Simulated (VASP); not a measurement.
# NaAu2 (P-3m1) in VASP: notebook

Runs on NaAu2. Level: PBE. Tasks: single point, relaxation of cell and atoms.

Program: VASP 6.6.1. These are calculated values, not measurements. Logs are shortened: lines on timing, memory, paths and dates and some standing lists are left out, and cuts for length are marked.

## 1. The cell of the first run

The structure is trigonal, space group P-3m1 (No. 164). The conventional cell has a = 2.964 Å, b = 2.964 Å, c = 7.461 Å, α = 90.00°, β = 90.00°, γ = 120.00°. Na (site symmetry -3m) has 6 Na at 2.96 Å and 6 Au at 3.01 Å within 3.9 Å. Au (site symmetry 3m) has 9 Au at 2.96 to 3.04 Å and 3 Na at 3.01 Å within 3.9 Å.

The cell was generated, and may not be a known phase.

## 2. Single point, PBE

INCAR reads:

```
PREC = Accurate
ENCUT = 520
EDIFF = 1E-6
ISMEAR = 0
SIGMA = 0.1
LREAL = False
LASPH = True
NELM = 100
ALGO = Normal
ISIF = 2
LWAVE = False
LCHARG = False
GGA = PE
NBANDS = 22
```

KPOINTS reads:

```
regular mesh
0
Gamma
  18 18 6
```

POSCAR reads:

```
NaAu2
1.0
    2.9644853898      0.0000000000      0.0000000000
   -1.4822426949      2.5673196567      0.0000000000
    0.0000000000      0.0000000000      7.4608409478
Na Au
1 2
Direct
    0.0000000000      0.0000000000      0.0000000000
    0.3333333333      0.6666666667      0.3312976435
    0.6666666667      0.3333333333      0.6687023565
```

Potentials or basis: VASP PAW PBE potentials, release 64 (Na_pv, Au).

Started as:

```
$ cat potpaw_PBE.64/Na_pv/POTCAR potpaw_PBE.64/Au/POTCAR > POTCAR
$ mpirun -np 1 vasp_std > vasp.out
```

OUTCAR:

```text
PREC = Accurate
   ENCUT = 520
   EDIFF = 1E-6
   ISMEAR = 0
   LREAL = False
   LASPH = True
   NELM = 100
   ISIF = 2
   GGA = PE

 ion  position               nearest neighbor table
   1  0.000  0.000  0.000-   2 3.01   3 3.01   2 3.01   3 3.01   3 3.01   2 3.01
   2  0.333  0.667  0.331-   1 3.01   1 3.01   1 3.01   3 3.04   3 3.04   3 3.04
   3  0.667  0.333  0.669-   1 3.01   1 3.01   1 3.01   2 3.04   2 3.04   2 3.04

  LATTYP: Found a hexagonal cell.
 ALAT       =     2.9644853898
 C/A-ratio  =     2.5167406706

  Lattice vectors:

 A1 = (   2.9644853898,   0.0000000000,   0.0000000000)
 A2 = (  -1.4822426949,   2.5673196567,   0.0000000000)
 A3 = (   0.0000000000,   0.0000000000,   7.4608409478)

Analysis of symmetry for initial positions (statically):
=====================================================================
 Subroutine PRICEL returns:
 Original cell was already a primitive cell.

 Routine SETGRP: Setting up the symmetry group for a
 hexagonal supercell.

 Subroutine GETGRP returns: Found 12 space group operations
 (whereof 12 operations were pure point group operations)
 out of a pool of 24 trial point group operations.

The static configuration has the point symmetry D_3d.

Analysis of symmetry for dynamics (positions and initial velocities):
=====================================================================
 Subroutine PRICEL returns:
 Original cell was already a primitive cell.

 Routine SETGRP: Setting up the symmetry group for a
 hexagonal supercell.

 Subroutine GETGRP returns: Found 12 space group operations
 (whereof 12 operations were pure point group operations)
 out of a pool of 24 trial point group operations.

The dynamic configuration has the point symmetry D_3d.

 Subroutine INISYM returns: Found 12 space group operations
 (whereof 12 operations are pure point group operations),
 and found     1 'primitive' translations

----------------------------------------------------------------------------------------

                                     Primitive cell

  volume of cell :      56.7828

  direct lattice vectors                    reciprocal lattice vectors
     2.964485390  0.000000000  0.000000000     0.337326675  0.194755647  0.000000000
    -1.482242695  2.567319657  0.000000000     0.000000000  0.389511293  0.000000000
     0.000000000  0.000000000  7.460840948     0.000000000  0.000000000  0.134033148

  length of vectors
     2.964485390  2.964485390  7.460840948     0.389511293  0.389511293  0.134033148

  position of ions in fractional coordinates (direct lattice)
     0.000000000  0.000000000  0.000000000
     0.333333333  0.666666667  0.331297644
     0.666666667  0.333333333  0.668702356

  ion indices of the primitive-cell ions
   primitive index   ion index
                 1           1
                 2           2
                 3           3

----------------------------------------------------------------------------------------

 KPOINTS: regular mesh

Automatic generation of k-mesh.
 Grid dimensions read from file:
 generate k-points for:   18   18    6

 Generating k-lattice:

  Cartesian coordinates                     Fractional coordinates (reciprocal lattice)
     0.018740371  0.010819758  0.000000000     0.055555556 -0.000000000  0.000000000
     0.000000000  0.021639516  0.000000000     0.000000000  0.055555556  0.000000000
     0.000000000  0.000000000  0.022338858     0.000000000  0.000000000  0.166666667

  Length of vectors
     0.021639516  0.021639516  0.022338858

  Shift w.r.t. Gamma in fractional coordinates (k-lattice)
     0.000000000  0.000000000  0.000000000

 Subroutine IBZKPT returns following result:
 ===========================================

 Found    202 irreducible k-points:

 Following reciprocal coordinates:
            Coordinates               Weight
  0.000000  0.000000  0.000000      1.000000
  0.055556 -0.000000  0.000000      6.000000
  0.111111 -0.000000  0.000000      6.000000
  0.166667  0.000000  0.000000      6.000000
  0.222222  0.000000  0.000000      6.000000
  0.277778 -0.000000  0.000000      6.000000
[... 16 lines left out ...]
  0.333333  0.111111  0.000000     12.000000
  0.388889  0.111111  0.000000     12.000000
 [... further k-points ...]
   k-points           NKPTS =    202   k-points in BZ     NKDIM =    202   number of bands    NBANDS=     22
   number of dos      NEDOS =    301   number of ions     NIONS =      3
   total plane-waves  NPLWV =  32256
   dimension x,y,z NGX =    24 NGY =   24 NGZ =   56
   dimension x,y,z NGXF=    48 NGYF=   48 NGZF=  112
   ions per type =               1   2
   NGX,Y,Z   is equivalent  to a cutoff of  13.46, 13.46, 12.48 a.u.
   NGXF,Y,Z  is equivalent  to a cutoff of  26.92, 26.92, 24.96 a.u.
 SYSTEM =  unknown system
   PREC   = accura    normal or accurate (medium, high low for compatibility)
   ISTART =      0    job   : 0-new  1-cont  2-samecut
   ICHARG =      2    charge: 1-file 2-atom 10-const
   ISPIN  =      1    spin polarized calculation?
   LNONCOLLINEAR =      F non collinear calculations
   LSORBIT =      F    spin-orbit coupling
   LASPH  =      T    aspherical Exc in radial PAW
   ENCUT  =  520.0 eV  38.22 Ry    6.18 a.u.   5.51  5.51 13.87*2*pi/ulx,y,z
   NELM   =    100;   NELMIN=  2; NELMDL= -5     # of ELM steps
   EDIFF  = 0.1E-05   stopping-criterion for ELM
   LREAL  =      F    real-space projection
   EDIFFG = 0.1E-04   stopping-criterion for IOM
   NSW    =      0    number of steps for IOM
   IBRION =     -1    ionic relax: 0-MD 1-quasi-New 2-CG
   NFREE  =      0    steps in history (QN), initial steepest desc. (CG)
   ISIF   =      2    stress and relaxation
   ISYM   =      2    0-nonsym 1-usesym 2-fastsym
   POTIM  = 0.5000    time-step for ionic-motion
   TEBEG  =    0.0;   TEEND  =   0.0 temperature during run
   PSTRESS=    0.0 pullay stress
   NELECT =      29.0000    total number of electrons
   NUPDOWN=      -1.0000    fix difference up-down
   EMIN   =  10.00;   EMAX   =-10.00  energy-range for DOS
   EFERMI =   0.00;   METHOD = LEGACY
   ISMEAR =     0;   SIGMA  =   0.10  broadening in eV -4-tet -1-fermi 0-gaus
   EFERMI_NEDOS =   21; number of points for ismear=-14 and -15
   IALGO  =     38    algorithm
   IMIX   =      4    mixing-type and parameters
     AMIX     =   0.40;   BMIX     =  1.00
     AMIX_MAG =   1.60;   BMIX_MAG =  1.00
  volume/ion in A,a.u.               =      18.93       127.73
  Fermi-wavevector in a.u.,A,eV,Ry     =   1.308585  2.472866 23.298531  1.712394
  Thomas-Fermi vector in A             =   2.439242
   LORBIT       =      0    0 simple, 1 ext, 2 COOP (PROOUT), +10 PAW based schemes
   GGA     = PE    functional components
   LHFCALC =     F    Hartree Fock is set to
   AEXX    =    0.0000 exact exchange contribution
   IVDW    =     0    specifies the selected vdW correction
   LEPSILON=     F    determine dielectric tensor
   LRPA    =     F    only Hartree local field effects (RPA)
 non-spin polarized calculation
 Gauss-broadening in eV      SIGMA  =   0.10
  energy-cutoff  :      520.00
  volume of cell :       56.78
 maximum number of plane-waves:      1600
 NGX is ok and might be reduce to    24
   NGX = 11   NGY = 11   NGZ = 27

 number of electron      29.0000006 magnetization

 Free energy of the ion-electron system (eV)
  ---------------------------------------------------
  ext. energy  EPLUGINS =         0.00000000
  ---------------------------------------------------
  free energy    TOTEN  =        -8.08665333 eV

  energy without entropy =       -8.08085019  energy(sigma->0) =       -8.08375176

 E-fermi :   6.1141     XC(G=0): -10.8746

 val. band max:        6.1127135978   @ k =   0.4444   0.0556   0.3333
 cond. band min:       6.1201267988   @ k =   0.1111   0.1111   0.1667
 fundamental gap:      0.0074132010
 Fermi energy:         6.1141377077

 k-point     1 :       0.0000    0.0000    0.0000
  band No.  band energies     occupation
      1     -18.3073      2.00000
      2     -18.3066      2.00000
      3     -18.3066      2.00000
      4      -2.0018      2.00000
      5      -0.5468      2.00000
      6       1.3603      2.00000
[... 14 lines left out ...]
     21      21.8535      0.00000
     22      21.8535      0.00000

 k-point     2 :       0.0556   -0.0000    0.0000
  band No.  band energies     occupation
      1     -18.3143      2.00000
      2     -18.3083      2.00000
      3     -18.3059      2.00000
      4      -1.9112      2.00000
      5      -0.4607      2.00000
      6       1.3894      2.00000
[... 14 lines left out ...]
     21      21.3695      0.00000
     22      21.6326      0.00000

 k-point     3 :       0.1111   -0.0000    0.0000
  band No.  band energies     occupation
      1     -18.3363      2.00000
      2     -18.3130      2.00000
      3     -18.3019      2.00000
      4      -1.6462      2.00000
      5      -0.2144      2.00000
      6       1.4633      2.00000
[... 14 lines left out ...]
     21      21.0736      0.00000
     22      21.2798      0.00000

 k-point     4 :       0.1667    0.0000    0.0000
  band No.  band energies     occupation
      1     -18.3699      2.00000
      2     -18.3202      2.00000
      3     -18.2959      2.00000
      4      -1.2303      2.00000
      5       0.1432      2.00000
      6       1.5314      2.00000
[... 14 lines left out ...]
     21      20.0966      0.00000
     22      20.3336      0.00000

 k-point     5 :       0.2222    0.0000    0.0000
  band No.  band energies     occupation
      1     -18.4107      2.00000
      2     -18.3291      2.00000
      3     -18.2884      2.00000
      4      -0.7205      2.00000
      5       0.4745      2.00000
      6       1.4589      2.00000
[... 417 lines left out ...]
 k-point    22 :       0.2778    0.1111    0.0000
  band No.  band energies     occupation
      1     -18.4925      2.00000
      2     -18.3619      2.00000
      3     -18.2711      2.00000
      4       0.3127      2.00000
      5       0.7644      2.00000
      6       1.0537      2.00000
[... 14 lines left out ...]
     21      15.6202      0.00000
     22      16.8504      0.00000

 k-point    23 :       0.3333    0.1111    0.0000
  band No.  band energies     occupation
      1     -18.5203      2.00000
      2     -18.3713      2.00000
      3     -18.2654      2.00000
      4       0.4125      2.00000
      5       0.6302      2.00000
      6       0.9013      2.00000
[... 14 lines left out ...]
     21      15.8557      0.00000
     22      16.7410      0.00000

 k-point    24 :       0.3889    0.1111    0.0000
  band No.  band energies     occupation
      1     -18.5384      2.00000
      2     -18.3774      2.00000
      3     -18.2617      2.00000
      4       0.4333      2.00000
      5       0.5247      2.00000
      6       0.8061      2.00000
[... 14 lines left out ...]
     21      16.3031      0.00000
     22      17.0249      0.00000

 [... further k-points ...]

------------------------ aborting loop because EDIFF is reached ----------------------------------------

  FORCE on cell =-STRESS in cart. coord.  units (eV):
  Direction    XX          YY          ZZ          XY          YZ          ZX
  --------------------------------------------------------------------------------------
  -------------------------------------------------------------------------------------
  Total       -0.0155978     -0.0155978     -0.0278724      0.0000000     -0.0000000      0.0000000
  in kB       -0.4401042     -0.4401042     -0.7864450      0.0000000     -0.0000000      0.0000000
  external PRESSURE =      -0.5555511 kB  Pullay stress =       0.0000000 kB

 VOLUME and BASIS-vectors are now :
 -----------------------------------------------------------------------------
  energy-cutoff  :      520.00
  volume of cell :       56.78
      direct lattice vectors                 reciprocal lattice vectors
     2.964485390  0.000000000  0.000000000     0.337326675  0.194755647  0.000000000
    -1.482242695  2.567319657  0.000000000     0.000000000  0.389511293  0.000000000
     0.000000000  0.000000000  7.460840948     0.000000000  0.000000000  0.134033148

 POSITION                                       TOTAL-FORCE (eV/Angst)
 -----------------------------------------------------------------------------------
      0.00000      0.00000      0.00000         0.000000      0.000000      0.000000
     -0.00000      1.71155      2.47176         0.000000      0.000000     -0.000128
      1.48224      0.85577      4.98908        -0.000000     -0.000000      0.000128
 -----------------------------------------------------------------------------------
    total drift:                               -0.000000      0.000000      0.000000

  FREE ENERGIE OF THE ION-ELECTRON SYSTEM (eV)
  ---------------------------------------------------
  free  energy   TOTEN  =        -8.0866533310 eV

  energy  without entropy=       -8.0808501909  energy(sigma->0) =       -8.08375176
```

It took 3.1 min on 1 thread of Intel Xeon Platinum 8259CL at 2.50GHz (Skylake/Cascade Lake), shared host; peak memory 0.35 GiB.

Results:

```yaml
Free_energy: -8.0867 eV
Pressure: -0.1 GPa
Band_gap_on_the_k_mesh: zero (an odd number of electrons rules out a gap without spin polarisation)
```

Levels at points of the mesh, in eV from the Fermi level:
```tsv
k point	band 13	band 14	band 15	band 16	band 17	band 18
(0.00, 0.00, 0.00)	-2.97	-2.47	-2.47	-2.43	5.79	7.34
(0.50, 0.00, 0.00)	-1.78	0.08	1.00	2.16	2.51	4.25
(0.00, 0.00, 0.50)	-2.97	-2.48	-2.48	-0.09	2.55	10.89
(0.50, 0.00, 0.50)	-1.78	0.03	0.83	1.80	2.26	6.14
```

Caveat: spin-orbit coupling is left out, which moves the levels of the heavy elements.

[end of part 1 of 2]

The gap in the log of VASP goes by the Fermi energy; the results here count the filled bands.